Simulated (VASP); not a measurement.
Output of a VASP run:

OUTCAR:
```
 ion  position               nearest neighbor table
   1  0.997  0.003  0.990-   2 1.99   2 2.02   2 2.04   2 2.04   2 2.07   2 2.09
   2  0.503  0.497  0.510-   1 1.99   1 2.02   1 2.04   1 2.04   1 2.07   1 2.09
  LATTYP: Found a face centered cubic cell.
 ALAT       =     4.0834300000
 Subroutine PRICEL returns:
 Original cell was already a primitive cell.
 Subroutine GETGRP returns: Found  1 space group operations
The static configuration has the point symmetry C_1 .
The dynamic configuration has the point symmetry C_1 .
 Subroutine INISYM returns: Found  1 space group operations
 Subroutine IBZKPT returns following result:
 Found    172 irreducible k-points:

 Following reciprocal coordinates:
            Coordinates               Weight
  0.000000  0.000000  0.000000      1.000000
  0.142857  0.000000  0.000000      2.000000
  0.000000  0.142857  0.000000      2.000000
  0.000000  0.000000  0.142857      2.000000
  0.142857  0.142857  0.142857      2.000000
  0.285714  0.000000  0.000000      2.000000
  0.000000  0.285714  0.000000      2.000000
  0.000000  0.000000  0.285714      2.000000
  0.285714  0.285714  0.285714      2.000000
  0.428571  0.000000  0.000000      2.000000
  0.000000  0.428571  0.000000      2.000000
  0.000000  0.000000  0.428571      2.000000
  0.428571  0.428571  0.428571      2.000000
  0.142857  0.142857  0.000000      2.000000
  0.000000  0.142857  0.142857      2.000000
  0.142857  0.000000  0.142857      2.000000
  0.285714  0.142857  0.000000      2.000000
  0.000000  0.285714  0.142857      2.000000
  0.142857  0.000000  0.285714      2.000000
  0.142857  0.142857 -0.142857      2.000000
  0.285714  0.142857  0.285714      2.000000
  0.142857  0.285714  0.000000      2.000000
  0.142857 -0.142857 -0.142857      2.000000
  0.285714  0.285714  0.142857      2.000000
  0.000000  0.142857  0.285714      2.000000
 -0.142857  0.142857 -0.142857      2.000000
  0.142857  0.285714  0.285714      2.000000
  0.285714  0.000000  0.142857      2.000000
  0.428571  0.142857  0.000000      2.000000
  0.000000  0.428571  0.142857      2.000000
  0.142857  0.000000  0.428571      2.000000
  0.142857  0.142857 -0.285714      2.000000
  0.428571  0.285714  0.428571      2.000000
  0.142857  0.428571  0.000000      2.000000
  0.285714 -0.142857 -0.142857      2.000000
  0.428571  0.428571  0.285714      2.000000
  0.000000  0.142857  0.428571      2.000000
 -0.142857  0.285714 -0.142857      2.000000
  0.285714  0.428571  0.428571      2.000000
  0.428571  0.000000  0.142857      2.000000
   k-points           NKPTS =    172   k-points in BZ     NKDIM =    172   number of bands    NBANDS=      9
   number of dos      NEDOS =    301   number of ions     NIONS =      2
   total plane-waves  NPLWV =   8000
   dimension x,y,z NGX =    20 NGY =   20 NGZ =   20
   dimension x,y,z NGXF=    40 NGYF=   40 NGZF=   40
   ions per type =               1   1
   PREC   = accura    normal or accurate (medium, high low for compatibility)
   ISTART =      0    job   : 0-new  1-cont  2-samecut
   ICHARG =      2    charge: 1-file 2-atom 10-const
   ISPIN  =      1    spin polarized calculation?
   LNONCOLLINEAR =      F non collinear calculations
   LSORBIT =      F    spin-orbit coupling
   INIWAV =      1    electr: 0-lowe 1-rand  2-diag
   ENCUT  =  400.0 eV  29.40 Ry    5.42 a.u.   4.71  4.71  4.71*2*pi/ulx,y,z
   NELM   =    100;   NELMIN=  2; NELMDL= -5     # of ELM steps
   EDIFF  = 0.1E-05   stopping-criterion for ELM
   LREAL  =      F    real-space projection
   NLSPLINE    = F    spline interpolate recip. space projectors
   LMAXMIX     =    2 max onsite mixed and CHGCAR
   VOSKOWN=      0    Vosko Wilk Nusair interpolation
   EDIFFG = 0.1E-04   stopping-criterion for IOM
   NSW    =      0    number of steps for IOM
   NBLOCK =      1;   KBLOCK =      1    inner block; outer block
   IBRION =     -1    ionic relax: 0-MD 1-quasi-New 2-CG
...
```

OSZICAR:
```
       N       E                     dE             d eps       ncg     rms          rms(c)
DAV:   1     0.211296805216E+02    0.21130E+02   -0.49123E+03  3364   0.918E+02
DAV:   2    -0.948020979003E+01   -0.30610E+02   -0.30102E+02  3390   0.176E+02
DAV:   3    -0.101911262868E+02   -0.71092E+00   -0.70958E+00  4098   0.247E+01
DAV:   4    -0.101992050053E+02   -0.80787E-02   -0.80754E-02  3968   0.252E+00
DAV:   5    -0.101992876168E+02   -0.82611E-04   -0.82611E-04  4024   0.163E-01    0.439E+00
DAV:   6    -0.969693460030E+01    0.50235E+00   -0.25749E+00  3178   0.121E+01    0.152E+00
DAV:   7    -0.970221176265E+01   -0.52772E-02   -0.19955E-02  3682   0.156E+00    0.920E-01
DAV:   8    -0.970998192959E+01   -0.77702E-02   -0.17608E-02  3961   0.173E+00    0.103E-01
DAV:   9    -0.971008960455E+01   -0.10767E-03   -0.11345E-03  3420   0.351E-01    0.432E-02
DAV:  10    -0.971016747544E+01   -0.77871E-04   -0.15689E-04  3460   0.120E-01    0.106E-02
DAV:  11    -0.971016747180E+01    0.36347E-08   -0.58732E-06  3871   0.278E-02
   1 F= -.97101675E+01 E0= -.97101675E+01  d E =-.383073E-35
```

File OUTCAR:
```
------------------------ aborting loop because EDIFF is reached ----------------------------------------
  FORCE on cell =-STRESS in cart. coord.  units (eV):
  Direction    XX          YY          ZZ          XY          YZ          ZX
  --------------------------------------------------------------------------------------
  Total       -1.3799338     -1.3588827     -1.3876624     -0.0015972      0.0001442      0.0001453
  in kB     -129.8833467   -127.9019630   -130.6107847     -0.1503360      0.0135687      0.0136792
  external PRESSURE =    -129.4653648 kB  Pullay stress =       0.0000000 kB
  volume of cell :       17.02
      direct lattice vectors                 reciprocal lattice vectors
     0.000000000  2.041715000  2.041715000    -0.244892162  0.244892162  0.244892162
     2.041715000  0.000000000  2.041715000     0.244892162 -0.244892162  0.244892162
     2.041715000  2.041715000  0.000000000     0.244892162  0.244892162 -0.244892162
  FREE ENERGIE OF THE ION-ELECTRON SYSTEM (eV)
  ---------------------------------------------------
  free  energy   TOTEN  =        -9.7101674718 eV

  energy  without entropy=       -9.7101674718  energy(sigma->0) =       -9.71016747
```
(Selected blocks of OUTCAR.)

**POSCAR**
```
LiF
1
    0.0000000000     2.0417150000     2.0417150000
    2.0417150000     0.0000000000     2.0417150000
    2.0417150000     2.0417150000     0.0000000000
Li F
1 1
Direct
 -0.0030690000   0.0030800000  -0.0095790000
  0.5030690000   0.4969200000   0.5095790000
```

Task: Write an INCAR and KPOINTS that could have produced this output.

Result: Several could match; the one computed here: the input of the run itself, PBE GGA, plane waves, VASP's PBE PAW potentials (set 64).

INCAR:
```
! general
SYSTEM = LiF
PREC   = Accurate
ENCUT  = 400
LREAL  = .FALSE.
LASPH  = .TRUE.

! electronic loop
EDIFF  = 1E-6   ! SCF stop (eV)
NELM   = 100   ! most electronic steps
ALGO   = Normal   ! blocked Davidson

! smearing
ISMEAR = 0
SIGMA  = 0.01

! functional
GGA    = PE

! ions
ISIF   = 2

! output
LWAVE  = .FALSE.
LCHARG = .FALSE.
```

File KPOINTS:
```
K-points
0
Gamma
 7 7 7
0 0 0
```

POTCAR, in this order: Li_sv F (PBE.64 set). Program: vasp_std.

At this cut-off the stress carries a Pulay error, which pulls relaxed volumes low.

The structure comes from a computed database's LiF entry; how it stands against other phases isn't given here. The cell was not relaxed at this level.
